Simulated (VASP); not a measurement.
Level of theory: PBE0 hybrid, VASP's PBE PAW potentials (set 64) (plane waves; VASP).

A VASP calculation is set up with these files.

POSCAR:
```
CsBr
1.0
  4.4342844187   0.0000000000   0.0000000000
  0.0000000000   4.4342844187   0.0000000000
  0.0000000000   0.0000000000   4.4342844187
Cs Br
1 1
Direct
  0.0000000000   0.0000000000   0.0000000000
  0.5000000000   0.5000000000   0.5000000000
```

File KPOINTS:
```
Regular mesh
0
G
 4 4 4
0 0 0
```

**INCAR**
```
SYSTEM = CsBr
PREC = Accurate
ENCUT = 520
EDIFF = 1E-6
NELM = 60
ALGO = Normal
LREAL = .FALSE.
LASPH = .TRUE.
ISMEAR = 0
SIGMA = 0.05
GGA = PE
AEXX = 0.25
HFRCUT = -1
LHFCALC = .TRUE.
PRECFOCK = Fast
ISYM = 3
LMAXMIX = 4
LWAVE = .FALSE.
LCHARG = .FALSE.
ISIF = 2
```

POTCAR, in this order: Cs_sv Br (PBE.64 set). Program: vasp_std. Read from the step before: WAVECAR.

Unless said otherwise, spin-orbit coupling is left out, though it shifts the bands of the heavy elements here.

Task: Estimate the energy per atom (σ→0), band gap (on the k-mesh).

Result: 
```json
{
  "energy per atom (σ→0)": "-3.748 eV/atom",
  "band gap (on the k-mesh)": "5.99 eV"
}
```

### OSZICAR
```
...
DAV:   3    -0.749601306870E+01    0.90352E-03   -0.78867E-04   272   0.204E-01    0.404E-01
DAV:   4    -0.749573617705E+01    0.27689E-03   -0.37044E-04   248   0.129E-01    0.239E-01
DAV:   5    -0.749566849479E+01    0.67682E-04   -0.98505E-05   264   0.683E-02    0.142E-01
DAV:   6    -0.749564870828E+01    0.19787E-04   -0.19461E-05   264   0.350E-02    0.834E-02
DAV:   7    -0.749564297888E+01    0.57294E-05   -0.46839E-06   272   0.199E-02    0.489E-02
DAV:   8    -0.749564194921E+01    0.10297E-05   -0.14328E-06   172   0.124E-02    0.289E-02
DAV:   9    -0.749564225844E+01   -0.30924E-06   -0.77926E-07   132   0.935E-03
   1 F= -.74956423E+01 E0= -.74956423E+01  d E =-.161822E-15
```

The compound is CsBr in the CsCl type structure. This cell is one point of a volume scan, at 1.03 of the reference volume. The cell's shape comes from a PBE relaxation.
